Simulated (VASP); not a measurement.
OSZICAR of a VASP run on HgTe:

**OSZICAR**
```
       N       E                     dE             d eps       ncg     rms          rms(c)
DAV:   1    -0.300060998879E+03   -0.30006E+03   -0.43598E-05   516   0.407E-02    0.137E-03
DAV:   2    -0.300061003761E+03   -0.48827E-05   -0.84925E-07   405   0.683E-03    0.912E-04
DAV:   3    -0.300060998151E+03    0.56104E-05   -0.50759E-07   324   0.617E-03    0.633E-04
DAV:   4    -0.300061002399E+03   -0.42482E-05   -0.37916E-07   324   0.492E-03    0.352E-04
DAV:   5    -0.300061001174E+03    0.12248E-05   -0.35895E-07   324   0.496E-03    0.137E-04
DAV:   6    -0.300061000858E+03    0.31659E-06   -0.56067E-07   324   0.633E-03
   1 F= -.30006100E+03 E0= -.30006100E+03  d E =-.354861E-14
```

Q: Which electronic solver shows in the log?

A: It is blocked Davidson (ALGO = Normal, or the opening steps of other solvers). The INCAR had ALGO = Normal.

Q: Can the final energy be trusted as converged?

A: The calculation finished and met its thresholds. It stopped with EDIFF = 1E-6, NELM = 100 (r2SCAN meta-GGA, plane waves, VASP's PBE PAW potentials (set 64)). This was a static run with the atoms held fixed, so the energy is converged electronically for this geometry only: forces of up to 0.057 eV/Å remain, and the slab is not fully relaxed.

The cell is a thin slab with vacuum, built from HgTe (zinc blende): (110) face.
